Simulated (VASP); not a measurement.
Computed with PBE GGA, VASP's PBE PAW potentials (set 64) (plane waves; VASP).

The input files of a VASP run:

**INCAR**
```
SYSTEM=CdS
PREC=Accurate; ENCUT=480; LREAL=.FALSE.
LASPH=.TRUE.
EDIFF=1E-7; NELM=100; ALGO=Normal
LMAXMIX=4
ISMEAR=0; SIGMA=0.05
GGA=PE
ISIF=2
LWAVE=.FALSE.; LCHARG=.FALSE.
```

File POSCAR:
```
CdS
13.6297990
  0.1539300794  -0.2666147052   0.0000000000
  0.1539300794   0.2666147052   0.0000000000
  0.0000000000   0.0000000000   0.4999999954
Cd S
2 2
Direct
  0.6666670000   0.3333330000   0.5000029639
  0.3608516072   0.6391483928   0.0000029639
  0.6666670000   0.3333330000   0.8769970361
  0.3333330000   0.6666670000   0.3769970361
```

KPOINTS:
```
Automatic mesh
0
Gamma
6 6 4
0 0 0
```

POTCAR, in this order: Cd S (PBE.64 set). Program: vasp_std.

The run wrote:

File OUTCAR:
```
 ion  position               nearest neighbor table
   1  0.667  0.333  0.500-   4 2.56   4 2.56   4 2.56   3 2.57
   2  0.361  0.639  0.000-   3 2.38   4 2.58   3 2.66   3 2.66
   3  0.667  0.333  0.877-   2 2.38   1 2.57   2 2.66   2 2.66
   4  0.333  0.667  0.377-   1 2.56   1 2.56   1 2.56   2 2.58
  LATTYP: Found a hexagonal cell.
 ALAT       =     4.1960719301
 C/A-ratio  =     1.6241140646
 Subroutine PRICEL returns:
 Original cell was already a primitive cell.
 Subroutine GETGRP returns: Found  2 space group operations
The static configuration has the point symmetry C_1h.
The dynamic configuration has the point symmetry C_1h.
 Subroutine INISYM returns: Found  2 space group operations
 Subroutine IBZKPT returns following result:
 Found     47 irreducible k-points:

 Following reciprocal coordinates:
            Coordinates               Weight
  0.000000  0.000000  0.000000      1.000000
  0.166667 -0.000000  0.000000      4.000000
 -0.166667  0.166667  0.000000      2.000000
  0.333333  0.000000  0.000000      4.000000
 -0.333333  0.333333  0.000000      2.000000
  0.500000  0.000000  0.000000      2.000000
...
```

OSZICAR:
```
       N       E                     dE             d eps       ncg     rms          rms(c)
DAV:   1     0.239985790363E+03    0.23999E+03   -0.17009E+04  2068   0.140E+03
DAV:   2     0.524580457131E+00   -0.23946E+03   -0.23366E+03  2314   0.351E+02
DAV:   3    -0.131521286257E+02   -0.13677E+02   -0.13628E+02  2530   0.833E+01
DAV:   4    -0.133056946371E+02   -0.15357E+00   -0.15351E+00  2344   0.890E+00
DAV:   5    -0.133084248844E+02   -0.27302E-02   -0.27301E-02  2542   0.115E+00    0.111E+01
DAV:   6    -0.122054123218E+02    0.11030E+01   -0.26713E+00  2676   0.167E+01    0.872E+00
DAV:   7    -0.121893395451E+02    0.16073E-01   -0.83651E-01  2428   0.535E+00    0.400E+00
DAV:   8    -0.121864299727E+02    0.29096E-02   -0.12025E-01  2350   0.371E+00    0.538E-01
DAV:   9    -0.121842723924E+02    0.21576E-02   -0.23834E-02  2544   0.198E+00    0.163E-01
DAV:  10    -0.121844443904E+02   -0.17200E-03   -0.17066E-03  2348   0.443E-01    0.108E-01
DAV:  11    -0.121845348701E+02   -0.90480E-04   -0.19522E-04  2522   0.101E-01    0.102E-01
DAV:  12    -0.121846235620E+02   -0.88692E-04   -0.19249E-04  2200   0.713E-02    0.404E-02
DAV:  13    -0.121846207672E+02    0.27947E-05   -0.25347E-05  2518   0.336E-02    0.887E-03
DAV:  14    -0.121846217897E+02   -0.10225E-05   -0.14136E-06  2254   0.912E-03    0.536E-03
DAV:  15    -0.121846214966E+02    0.29314E-06   -0.10859E-06  2334   0.790E-03    0.161E-03
DAV:  16    -0.121846214279E+02    0.68695E-07   -0.28924E-07  1866   0.323E-03
   1 F= -.12184621E+02 E0= -.12184621E+02  d E =-.463515E-11
```

### OUTCAR
```
------------------------ aborting loop because EDIFF is reached ----------------------------------------
  FORCE on cell =-STRESS in cart. coord.  units (eV):
  Direction    XX          YY          ZZ          XY          YZ          ZX
  --------------------------------------------------------------------------------------
  Total       -0.4840003      1.9147522      0.3735945      0.0000000      0.9745381      0.0000000
  in kB       -7.4624302     29.5220983      5.7601668      0.0000000     15.0256569      0.0000000
  external PRESSURE =       9.2732783 kB  Pullay stress =       0.0000000 kB
  volume of cell :      103.91
      direct lattice vectors                 reciprocal lattice vectors
     2.098036042 -3.633904843  0.000000000     0.238318117 -0.137593036  0.000000000
     2.098036042  3.633904843  0.000000000     0.238318117  0.137593036  0.000000000
     0.000000000  0.000000000  6.814899438     0.000000000  0.000000000  0.146737308
 POSITION                                       TOTAL-FORCE (eV/Angst)
 -----------------------------------------------------------------------------------
      2.09804     -1.21130      3.40747         0.000000      0.016594      0.003803
      2.09804      1.01130      0.00002         0.000000      1.250249      0.247678
      2.09804     -1.21130      5.97665         0.000000     -1.255050     -0.211072
      2.09804      1.21130      2.56920         0.000000     -0.011793     -0.040409
 -----------------------------------------------------------------------------------
    total drift:                               -0.000000     -0.000055     -0.000758
  FREE ENERGIE OF THE ION-ELECTRON SYSTEM (eV)
  ---------------------------------------------------
  free  energy   TOTEN  =       -12.1846214279 eV

  energy  without entropy=      -12.1846214279  energy(sigma->0) =      -12.18462143
```
(Selected blocks of OUTCAR.)

The compound is CdS in the wurtzite structure. This cell was strained or had an atom moved on purpose.
